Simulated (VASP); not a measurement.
# LuSe2 in VASP: a series of runs, part 2 of 2

VASP 6.6.1. Earlier steps stand in the parts before.

**5. Single point, PBEsol**

This run uses another cell than the first one, of 26.55 Å³/atom.

The input, INCAR:

```
PREC = Accurate ; ENCUT = 520
EDIFF = 1E-7 ; ISMEAR = 0
SIGMA = 0.05 ; LREAL = F
LASPH = T ; NELM = 60
ALGO = Normal ; ISIF = 2
LWAVE = F ; LCHARG = F
GGA = PS ; NBANDS = 26
```

The input, KPOINTS:

```
Automatic mesh
0
Gamma
  10 10 10
```

The input, POSCAR:

```
LuSe2
1.0
    2.0422302706      1.2144546624      5.3521560667
   -2.0422302706      1.2144546624      5.3521560667
    0.0000000000     -2.4289093247      5.3521560667
Lu Se
1 2
Direct
    0.0000000000      0.0000000000      0.0000000000
    0.2443042974      0.2443042974      0.2443042974
    0.7556957026      0.7556957026      0.7556957026
```

Potentials or basis: VASP PAW PBE potentials, release 64 (Lu, Se).

Run with:

```
cat potpaw_PBE.64/Lu/POTCAR potpaw_PBE.64/Se/POTCAR > POTCAR
mpirun -np 1 vasp_std > vasp.out
```

OUTCAR:

```text
PREC = Accurate
   ENCUT = 520
   EDIFF = 1E-7
   ISMEAR = 0
   LREAL = F
   LASPH = T
   NELM = 60
   ISIF = 2
   GGA = PS

 ion  position               nearest neighbor table
   1  0.000  0.000  0.000-   3 2.77   3 2.77   2 2.77   2 2.77   3 2.82   2 2.82
   2  0.244  0.244  0.244-   1 2.77   1 2.77   1 2.82
   3  0.756  0.756  0.756-   1 2.77   1 2.77   1 2.82

  LATTYP: Found a base centered monoclinic cell.
 ALAT       =     7.2867279742
 B/A-ratio  =     0.5605342419
 C/A-ratio  =     0.8066054315
 COS(beta)  =    -0.4132545112

  Lattice vectors:

 A1 = (   2.0422302706,   3.6433639871,   0.0000000000)
 A2 = (  -2.0422302706,   3.6433639871,   0.0000000000)
 A3 = (   0.0000000000,  -2.4289093247,   5.3521560667)

Analysis of symmetry for initial positions (statically):
=====================================================================
 Subroutine PRICEL returns:
 Original cell was already a primitive cell.

[... 166 lines left out ...]
  ext. energy  EPLUGINS =         0.00000000
  ---------------------------------------------------
  free energy    TOTEN  =       -16.30309799 eV

  energy without entropy =      -16.30047073  energy(sigma->0) =      -16.30178436

 E-fermi :   1.7407     XC(G=0):  -9.7922

 val. band max:        1.7346412007   @ k =  -0.3000   0.1000   0.4000
 cond. band min:       1.7409589417   @ k =   0.5000   0.1000   0.3000
 fundamental gap:      0.0063177410
 Fermi energy:         1.7407365517

 k-point     1 :       0.0000    0.0000    0.0000
  band No.  band energies     occupation
      1     -53.6495      2.00000
      2     -24.3881      2.00000
      3     -24.2850      2.00000
      4     -24.2809      2.00000
      5     -10.9987      2.00000
      6      -9.2849      2.00000
[... 685 lines left out ...]
     25       8.6523      0.00000
     26       8.8535      0.00000

 [... further k-points ...]

------------------------ aborting loop because EDIFF is reached ----------------------------------------

  FORCE on cell =-STRESS in cart. coord.  units (eV):
  Direction    XX          YY          ZZ          XY          YZ          ZX
  --------------------------------------------------------------------------------------
  -------------------------------------------------------------------------------------
  Total       -0.5274868     -1.2318388     -0.6374425      0.0000000      0.4515346      0.0000000
  in kB      -10.6109953    -24.7798350    -12.8228800      0.0000000      9.0831301      0.0000000
  external PRESSURE =     -16.0712367 kB  Pullay stress =       0.0000000 kB

 VOLUME and BASIS-vectors are now :
 -----------------------------------------------------------------------------
  energy-cutoff  :      520.00
  volume of cell :       79.65
      direct lattice vectors                 reciprocal lattice vectors
     2.042230271  1.214454662  5.352156067     0.244830374  0.137235808  0.062280197
    -2.042230271  1.214454662  5.352156067    -0.244830374  0.137235808  0.062280197
     0.000000000 -2.428909325  5.352156067     0.000000000 -0.274471616  0.062280197

 POSITION                                       TOTAL-FORCE (eV/Angst)
 -----------------------------------------------------------------------------------
      0.00000      0.00000      0.00000         0.000000      0.000000     -0.000000
      0.00000      0.00000      3.92266         0.000000     -0.106985      0.129127
      0.00000      0.00000     12.13380         0.000000      0.106985     -0.129127
 -----------------------------------------------------------------------------------
    total drift:                                0.000000     -0.000000      0.000000

  FREE ENERGIE OF THE ION-ELECTRON SYSTEM (eV)
  ---------------------------------------------------
  free  energy   TOTEN  =       -16.3030979887 eV

  energy  without entropy=      -16.3004707264  energy(sigma->0) =      -16.30178436
```

OSZICAR:

```text
N       E                     dE             d eps       ncg     rms          rms(c)
DAV:   1     0.221161325448E+03    0.22116E+03   -0.15096E+04 20200   0.400E+03
DAV:   2     0.872408689000E+01   -0.21244E+03   -0.20429E+03 16632   0.516E+02
DAV:   3    -0.154721732084E+02   -0.24196E+02   -0.23699E+02 17384   0.107E+02
DAV:   4    -0.165859711643E+02   -0.11138E+01   -0.11045E+01 21258   0.211E+01
DAV:   5    -0.166200653237E+02   -0.34094E-01   -0.34010E-01 21258   0.344E+00    0.632E+00
DAV:   6    -0.163430173629E+02    0.27705E+00   -0.58684E-01 26456   0.302E+01    0.350E+00
DAV:   7    -0.163025957085E+02    0.40422E-01   -0.38127E-01 18304   0.382E+00    0.956E-01
DAV:   8    -0.163031268297E+02   -0.53112E-03   -0.26113E-02 21828   0.154E+00    0.365E-01
DAV:   9    -0.163029108230E+02    0.21601E-03   -0.31888E-03 22264   0.433E-01    0.110E-01
DAV:  10    -0.163030512895E+02   -0.14047E-03   -0.50044E-04 19966   0.152E-01    0.418E-02
DAV:  11    -0.163030976835E+02   -0.46394E-04   -0.95486E-05 20640   0.904E-02    0.155E-02
DAV:  12    -0.163030972924E+02    0.39110E-06   -0.80839E-06 21840   0.408E-02    0.309E-03
DAV:  13    -0.163030979086E+02   -0.61612E-06   -0.18965E-06 16152   0.813E-03    0.145E-03
DAV:  14    -0.163030979887E+02   -0.80174E-07   -0.98781E-08 14298   0.293E-03
   1 F= -.16303098E+02 E0= -.16301784E+02  d E =-.262726E-02
```

Run time: 36 min. Hardware: 1 thread of Intel Xeon 8259CL, shared host; peak memory 0.79 GiB.

Results:

```
Free energy            : -16.3031 eV
Pressure               : -1.6 GPa
Largest force          : 0.168 eV/Å
Band gap on the k mesh : zero (an odd number of electrons rules out a gap without spin polarisation)
```

Forces on the atoms (eV/Å):
```
Lu   0.000  0.000  0.000
Se   0.000 -0.107  0.129
Se   0.000  0.107 -0.129
```

Stress tensor (GPa, compression positive):
```
-1.06  0.00  0.00
 0.00 -2.48  0.91
 0.00  0.91 -1.28
```

Levels at points of the mesh, in eV from the Fermi level:
| k point | band 16 | band 17 | band 18 | band 19 | band 20 | band 21 | band 22 | band 23 |
| --- | --- | --- | --- | --- | --- | --- | --- | --- |
| (0.00, 0.00, 0.00) | -2.10 | 0.23 | 0.34 | 1.11 | 3.06 | 3.27 | 3.80 | 4.75 |
| (0.50, 0.00, 0.00) | -2.27 | -2.03 | -1.21 | -0.69 | 3.25 | 4.57 | 4.85 | 6.30 |
| (0.50, 0.50, 0.00) | -1.40 | -1.12 | -0.08 | 0.15 | 1.99 | 4.12 | 4.83 | 6.01 |
| (0.00, 0.00, 0.50) | -2.29 | -1.91 | -1.21 | -0.53 | 3.23 | 4.65 | 4.74 | 6.41 |
| (0.50, 0.00, 0.50) | -1.57 | -1.21 | -0.22 | 0.20 | 1.98 | 4.15 | 4.90 | 5.85 |
| (0.50, 0.50, 0.50) | -1.76 | -1.41 | -0.41 | -0.31 | 2.79 | 3.26 | 3.42 | 5.92 |

Caveat: the PAW data sets were made with another functional, which shifts forces and pressure a little; spin-orbit coupling is left out, which moves the levels of the heavy elements.

**6. Overview**

| cell | gap on the mesh (eV) | pressure (GPa) | largest force (eV/Å) |
| --- | --- | --- | --- |
| a = 5.801 Å, angles 41.0°, 3 atoms, atomic positions A | none | 1.1 | 0.03 |
| a = 5.945 Å, angles 40.2°, 3 atoms, atomic positions B | none | -0.4 | 0.03 |
| a = 6.010 Å, angles 39.9°, 3 atoms, atomic positions C | none | -1.0 | 0.04 |
| a = 5.856, b = 5.856, c = 5.878 Å, angles 41.7, 41.7, 40.8°, 3 atoms, atomic positions D | none | -1.6 | 0.17 |

Alike in all rows: task single point; level PBEsol; potentials or basis VASP PAW PBE potentials, release 64 (Lu, Se); no spin polarisation; k mesh 10 × 10 × 10; cutoff (eV) 520; smearing gaussian 0.05 eV.

Caveats: the PAW data sets were made with another functional, which shifts forces and pressure a little; spin-orbit coupling is left out, which moves the levels of the heavy elements.

Total energies depend on the potentials used, so only differences within one code and one set of settings carry meaning.

The gap in the log of VASP goes by the Fermi energy; the results here count the filled bands.